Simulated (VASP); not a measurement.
Here is the system:

```
Ag
1.0
    2.93271     0.00000     0.00000
    0.00000     4.14747     0.00000
    0.00000     0.00000    29.87431
Ag
10
Direct
  0.00000   0.00000   0.27912
  0.50000   0.50000   0.32821
  0.00000   0.00000   0.37729
  0.50000   0.50000   0.42637
  0.00000   0.00000   0.47546
  0.50000   0.50000   0.52454
  0.00000   0.00000   0.57363
  0.50000   0.50000   0.62271
  0.00000   0.00000   0.67179
  0.50000   0.50000   0.72088
```

Level of theory: PBE GGA, VASP's PBE PAW potentials (set 64) (plane waves; VASP). Settings: PREC = Normal, EDIFF = 1E-5, 400 eV cut-off, 9×7×1 Γ-centred mesh, first-order Methfessel-Paxton smearing of 0.10 eV, potentials Ag.

**Question.** The ions are relaxed. Give the cell that the relaxation ends in.

**Answer.** 
```
Ag
1.0
    2.93271     0.00000     0.00000
    0.00000     4.14747     0.00000
    0.00000     0.00000    29.87431
Ag
10
Direct
  0.00000   0.00000   0.28098
  0.50000   0.50000   0.32597
  0.00000   0.00000   0.37733
  0.50000   0.50000   0.42585
  0.00000   0.00000   0.47552
  0.50000   0.50000   0.52448
  0.00000   0.00000   0.57415
  0.50000   0.50000   0.62267
  0.00000   0.00000   0.67403
  0.50000   0.50000   0.71902
```

**Question.** How much energy does the relaxation gain?

**Answer.** The energy (σ→0) changes by -3.3 meV/atom, in 7 ionic steps.

The cell is a thin slab with vacuum, built from Ag (fcc): (110) face.
